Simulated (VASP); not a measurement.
# TeAs2S2 (R-3m) in VASP: settings compared, part 2 of 2

VASP 6.6.1.

**3. Single point, HSE06**

Input file POSCAR:

```
TeAs2S2
1.0
    1.8797108042      1.0852515388      9.0251901195
   -1.8797108042      1.0852515388      9.0251901195
    0.0000000000     -2.1705030777      9.0251901195
As S Te
2 2 1
Direct
    0.4058369195      0.4058369195      0.4058369195
    0.5941630805      0.5941630805      0.5941630805
    0.2131932066      0.2131932066      0.2131932066
    0.7868067934      0.7868067934      0.7868067934
    0.0000000000      0.0000000000      0.0000000000
```

Input file INCAR.step1:

```
SYSTEM = TeAs2S2
  ALGO = Normal
  EDIFF = 1E-5
  ENCUT = 520
  GGA = PE
  ISIF = 2
  ISMEAR = 0
  LASPH = .True.
  LREAL = .False.
  LUSENCCL = .False.
  LWAVE = .True.
  NBANDS = 22
  NELM = 100
  PREC = Accurate
  SIGMA = 0.01
```

Input file INCAR.step2:

```
SYSTEM = TeAs2S2
  ALGO = Normal
  EDIFF = 1E-6
  ENCUT = 520
  GGA = PE
  HFSCREEN = 0.2079
  ISIF = 2
  ISMEAR = 0
  ISTART = 1
  LASPH = .True.
  LCHARG = .True.
  LELF = .True.
  LHFCALC = .True.
  LREAL = .False.
  LUSENCCL = .False.
  LVHAR = .True.
  LWAVE = .False.
  NBANDS = 22
  NELM = 100
  PREC = Accurate
  PRECFOCK = Fast
  SIGMA = 0.01
```

Input file KPOINTS:

```
k-points
0
Gamma
  4 4 4
  0 0 0
```

Potentials or basis: VASP PAW PBE potentials, release 64 (As, S, Te).

Started as:

```
cat potpaw_PBE.64/As/POTCAR potpaw_PBE.64/S/POTCAR potpaw_PBE.64/Te/POTCAR > POTCAR
cp INCAR.step1 INCAR
mpirun -np 1 vasp_std > vasp.out
cp INCAR.step2 INCAR
mpirun -np 1 vasp_std > vasp.out
```

OUTCAR:

```text
SYSTEM = TeAs2S2
   EDIFF = 1E-6
   ENCUT = 520
   GGA = PE
   HFSCREEN = 0.2079
   ISIF = 2
   ISMEAR = 0
   ISTART = 1
   LASPH = .True.
   LHFCALC = .True.
   LREAL = .False.
   NELM = 100
   PREC = Accurate
   PRECFOCK = Fast

 ion  position               nearest neighbor table
   1  0.406  0.406  0.406-   4 2.52   4 2.52   4 2.52   5 2.93   5 2.93   5 2.93
   2  0.594  0.594  0.594-   3 2.52   3 2.52   3 2.52   5 2.93   5 2.93   5 2.93
   3  0.213  0.213  0.213-   2 2.52   2 2.52   2 2.52
   4  0.787  0.787  0.787-   1 2.52   1 2.52   1 2.52
   5  0.000  0.000  0.000-   2 2.93   2 2.93   1 2.93   1 2.93   2 2.93   1 2.93

  LATTYP: Found a trigonal (rhomboedric) cell.
 ALAT       =     9.2825179937
 COS(alpha) =     0.9179874205

  Lattice vectors:

 A1 = (   1.8797108042,   1.0852515388,   9.0251901195)
 A2 = (  -1.8797108042,   1.0852515388,   9.0251901195)
 A3 = (   0.0000000000,  -2.1705030777,   9.0251901195)

Analysis of symmetry for initial positions (statically):
=====================================================================
 Subroutine PRICEL returns:
 Original cell was already a primitive cell.

 Routine SETGRP: Setting up the symmetry group for a
 trigonal (rhombohedral) supercell.

 Subroutine GETGRP returns: Found 12 space group operations
 (whereof 12 operations were pure point group operations)
 out of a pool of 12 trial point group operations.

The static configuration has the point symmetry D_3d.

Analysis of symmetry for dynamics (positions and initial velocities):
=====================================================================
 Subroutine PRICEL returns:
 Original cell was already a primitive cell.

 Routine SETGRP: Setting up the symmetry group for a
 trigonal (rhombohedral) supercell.

 Subroutine GETGRP returns: Found 12 space group operations
 (whereof 12 operations were pure point group operations)
 out of a pool of 12 trial point group operations.

The dynamic configuration has the point symmetry D_3d.

 Subroutine INISYM returns: Found 12 space group operations
[... 120 lines left out ...]
   NKREDX  =     1    reduce k-point grid by
   NKREDY  =     1    reduce k-point grid by
   NKREDZ  =     1    reduce k-point grid by
   AEXX    =    0.2500 exact exchange contribution
   HFSCREEN=    0.2079 screening length (either q_TF or 0.3 A-1)
   HFSCREENC=   0.2079 screening length for correlation (either q_TF or 0.3 A-1)
   ENCUTFOCK=  -1.0 apply spherical cutoff to Coloumb kernel
   IVDW    =     0    specifies the selected vdW correction
   LEPSILON=     F    determine dielectric tensor
   LRPA    =     F    only Hartree local field effects (RPA)
 non-spin polarized calculation
 Gauss-broadening in eV      SIGMA  =   0.01
  energy-cutoff  :      520.00
  volume of cell :      110.47
 maximum number of plane-waves:      2993
 NGX is ok and might be reduce to    70
  NGX = 36; NGY = 36; NGZ = 36

 number of electron      28.0000000 magnetization

 Free energy of the ion-electron system (eV)
  ---------------------------------------------------
  ext. energy  EPLUGINS =         0.00000000
  ---------------------------------------------------
  free energy    TOTEN  =       -24.97882540 eV

  energy without entropy =      -24.97882540  energy(sigma->0) =      -24.97882540

 E-fermi :   5.3737     XC(G=0):  -8.2286

 val. band max:        5.2761732125   @ k =   0.5000   0.2500   0.2500
 cond. band min:       6.5050703571   @ k =   0.5000   0.0000   0.0000
 fundamental gap:      1.2288971446
 Fermi energy:         5.3737085666

 k-point     1 :       0.0000    0.0000    0.0000
  band No.  band energies     occupation
      1     -11.4240      2.00000
      2     -10.7708      2.00000
      3      -8.4007      2.00000
      4      -4.8857      2.00000
      5      -3.0695      2.00000
      6       2.4217      2.00000
[... 314 lines left out ...]
     21      11.6607      0.00000
     22      12.9021      0.00000

------------------------ aborting loop because EDIFF is reached ----------------------------------------

  FORCE on cell =-STRESS in cart. coord.  units (eV):
  Direction    XX          YY          ZZ          XY          YZ          ZX
  --------------------------------------------------------------------------------------
  -------------------------------------------------------------------------------------
  Total       -0.6881075     -0.6881075     -0.1384747      0.0000000      0.0000000     -0.0000000
  in kB       -9.9801674     -9.9801674     -2.0084083      0.0000000      0.0000000     -0.0000000
  external PRESSURE =      -7.3229143 kB  Pullay stress =       0.0000000 kB

 VOLUME and BASIS-vectors are now :
 -----------------------------------------------------------------------------
  energy-cutoff  :      520.00
  volume of cell :      110.47
      direct lattice vectors                 reciprocal lattice vectors
     1.879710804  1.085251539  9.025190119     0.265998365  0.153574227  0.036933663
    -1.879710804  1.085251539  9.025190119    -0.265998365  0.153574227  0.036933663
     0.000000000 -2.170503078  9.025190119     0.000000000 -0.307148455  0.036933663

 POSITION                                       TOTAL-FORCE (eV/Angst)
 -----------------------------------------------------------------------------------
      0.00000     -0.00000     10.98827         0.000000      0.000000     -0.003072
      0.00000     -0.00000     16.08730         0.000000     -0.000000      0.003072
      0.00000     -0.00000      5.77233         0.000000     -0.000000      0.464404
      0.00000     -0.00000     21.30324         0.000000      0.000000     -0.464404
      0.00000      0.00000      0.00000        -0.000000      0.000000     -0.000000
 -----------------------------------------------------------------------------------
    total drift:                                0.000000     -0.000000      0.000000

  FREE ENERGIE OF THE ION-ELECTRON SYSTEM (eV)
  ---------------------------------------------------
  free  energy   TOTEN  =       -24.9788254037 eV

  energy  without entropy=      -24.9788254037  energy(sigma->0) =      -24.97882540
```

OUTCAR.step1:

```text
SYSTEM = TeAs2S2
   EDIFF = 1E-5
   ENCUT = 520
   GGA = PE
   ISIF = 2
   ISMEAR = 0
   LASPH = .True.
   LREAL = .False.
[... 544 lines left out ...]
      0.00000     -0.00000      5.77233        -0.000000     -0.000000      0.077986
      0.00000     -0.00000     21.30324        -0.000000      0.000000     -0.077986
      0.00000      0.00000      0.00000         0.000000      0.000000     -0.000000
 -----------------------------------------------------------------------------------
    total drift:                                0.000000      0.000000     -0.000000

  FREE ENERGIE OF THE ION-ELECTRON SYSTEM (eV)
  ---------------------------------------------------
  free  energy   TOTEN  =       -20.4804040817 eV

  energy  without entropy=      -20.4804040817  energy(sigma->0) =      -20.48040408
```

OSZICAR.step1:

```text
N       E                     dE             d eps       ncg     rms          rms(c)
DAV:   1     0.120418679893E+03    0.12042E+03   -0.11468E+04   572   0.107E+03
DAV:   2    -0.110392752575E+02   -0.13146E+03   -0.12471E+03   772   0.176E+02
DAV:   3    -0.207274676754E+02   -0.96882E+01   -0.95124E+01   704   0.487E+01
DAV:   4    -0.208863530812E+02   -0.15889E+00   -0.15867E+00   664   0.730E+00
DAV:   5    -0.208891733485E+02   -0.28203E-02   -0.28201E-02   740   0.100E+00    0.108E+01
DAV:   6    -0.204775924684E+02    0.41158E+00   -0.12301E+00   638   0.573E+00    0.721E+00
DAV:   7    -0.204815330277E+02   -0.39406E-02   -0.42075E-01   632   0.365E+00    0.329E+00
DAV:   8    -0.204819185799E+02   -0.38555E-03   -0.50338E-02   632   0.128E+00    0.365E-01
DAV:   9    -0.204803627767E+02    0.15558E-02   -0.34930E-03   650   0.439E-01    0.254E-01
DAV:  10    -0.204803869842E+02   -0.24207E-04   -0.20414E-03   662   0.221E-01    0.150E-01
DAV:  11    -0.204803979900E+02   -0.11006E-04   -0.23066E-04   656   0.848E-02    0.949E-02
DAV:  12    -0.204804021288E+02   -0.41388E-05   -0.11633E-04   640   0.557E-02    0.353E-02
DAV:  13    -0.204804040817E+02   -0.19529E-05   -0.15253E-05   448   0.203E-02
   1 F= -.20480404E+02 E0= -.20480404E+02  d E =-.199820E-18
```

It took 4.1 min on 1 × NVIDIA H100 80GB with 1 thread of AMD EPYC 7R13 (Zen 3), shared host; peak memory 1.5 GiB.

What came out:

| Property | Result |
| --- | --- |
| Free energy | -24.9788 eV |
| Pressure | -0.7 GPa |
| Largest force | 0.464 eV/Å |
| Band gap on the k mesh | 1.23 eV (least direct gap 1.36 eV) |

Forces on the atoms (eV/Å):
```
As   0.000  0.000 -0.003
As   0.000  0.000  0.003
S    0.000  0.000  0.464
S    0.000  0.000 -0.464
Te   0.000  0.000  0.000
```

Caveat: the k points lie up to 0.49 Å⁻¹ apart; the PAW data sets were made with another functional, which shifts forces and pressure a little; spin-orbit coupling is left out, which moves the levels of the heavy elements. A k mesh can miss the band edges.
